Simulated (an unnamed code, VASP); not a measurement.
# YV2ClO5 in VASP and in the unnamed code

POSCAR

```
YV2ClO5
1.0
    3.8567183200      0.0000000000      0.0000000000
    0.0000000000      3.8372456400      0.0000000000
    0.0000000000      0.0000000000      7.4179046200
Y Cl V O
1 1 2 5
Direct
    0.0000000000      0.0000000000      0.5000000000
    0.0000000000      0.0000000000      0.0000000000
    0.5000000000      0.5000000000      0.2639900000
    0.5000000000      0.5000000000      0.7360100000
    0.5000000000      0.5000000000      0.0000000000
    0.5000000000      0.0000000000      0.3137000000
    0.5000000000      0.0000000000      0.6863000000
    0.0000000000      0.5000000000      0.3127000000
    0.0000000000      0.5000000000      0.6873000000
```

Contents of INCAR.step1:

```
SYSTEM = YV2ClO5
  ALGO = Normal
  EDIFF = 1E-4
  ENCUT = 520
  GGA = PE
  ISMEAR = -1
  LASPH = .True.
  LCHARG = .False.
  LREAL = .False.
  LWAVE = .True.
  NBANDS = 47
  NELM = 100
  PREC = Accurate
  SIGMA = 0.0327
```

Contents of INCAR.step2:

```
SYSTEM = YV2ClO5
  ALGO = Normal
  EDIFF = 1E-6
  ENCUT = 520
  ISIF = 2
  ISMEAR = -1
  ISTART = 1
  LASPH = .True.
  LCHARG = .True.
  LELF = .True.
  LMIXTAU = .True.
  LREAL = .False.
  LVHAR = .True.
  LWAVE = .False.
  METAGGA = R2SCAN
  NBANDS = 47
  NELM = 100
  PREC = Accurate
  SIGMA = 0.0327
```

KPOINTS

```
k-points
0
Gamma
  5 5 3
  0 0 0
```

Input for the unnamed code:

```yaml
crystal:
  lattice:
    - [3.85671832, 0.0, 0.0]
    - [0.0, 3.83724564, 0.0]
    - [0.0, 0.0, 7.41790462]
  atoms:
    - { symbol: "Y", position: [0.0, 0.0, 0.5] }
    - { symbol: Cl, position: [0.0, 0.0, 0.0] }
    - { symbol: V, position: [0.5, 0.5, 0.26399] }
    - { symbol: V, position: [0.5, 0.5, 0.73601] }
    - { symbol: O, position: [0.5, 0.5, 0.0] }
    - { symbol: O, position: [0.5, 0.0, 0.3137] }
    - { symbol: O, position: [0.5, 0.0, 0.6863] }
    - { symbol: O, position: [0.0, 0.5, 0.3127] }
    - { symbol: O, position: [0.0, 0.5, 0.6873] }
  symmetry: { tolerance: 0.0003 }
kpoints:
  mp_grid: { grid: [5, 5, 3], shift: [0, 0, 0] }
magnetization:
  spin_polarized: false
scf:
  occupations: { method: fermi_dirac, width: 0.0327 }
  convergence: { dr2_threshold: 1.0e-09 }
hamiltonian:
  pseudopotentials: { kind: paw }
  xc: r2scan
basis:
  ecutwfc: 500
output:
  forces: true
  stress: true
  eigenvalues: true
```

The cell was built by a generator and needn't be a form met in nature.

Alike in both runs: task single point; functional r2SCAN; k mesh 5 × 5 × 3; occupations fermi-dirac, width 0.0327 eV; no spin polarisation.

|  | VASP | unnamed code |
| --- | --- | --- |
| version | VASP 6.6.1 | unnamed code |
| potentials or method | VASP PAW PBE potentials, release 64 (Y_sv, Cl, V_sv, O) | PAW plane waves |
| plane-wave cutoff (eV) | 520 | 500 |
| valence electrons in the cell | 74 | 74 |

|  | VASP | unnamed code | unnamed code less VASP |
| --- | --- | --- | --- |
| gap on the k mesh at the Fermi level (eV) | none | none | - |
| pressure (GPa) | -8.6 | -9.0 | -0.45 |
| largest component of the traceless stress (GPa) | 3.49 | 3.26 | -0.225 |
| rms of the force components (eV/Å) | 0.989 | 0.992 | +0.0031 |

Atom by atom the forces differ by 0.005 eV/Å (rms over components). A gap of «none» marks a metal or a gap that the smearing closes. With one functional, cell and mesh, what is left measures potentials, basis and numerics. The unnamed code warned: «stress_scf_threshold_loose».

Caveats: the PAW data sets were made with another functional, which shifts forces and pressure a little (VASP); the run has no spin polarisation; semilocal functionals often make such compounds metallic where correlation or magnetic order opens a gap, which also shifts bond lengths. With open d or f shells a metallic result of r2SCAN can be an artefact of self-interaction; +U or a hybrid may open a gap.
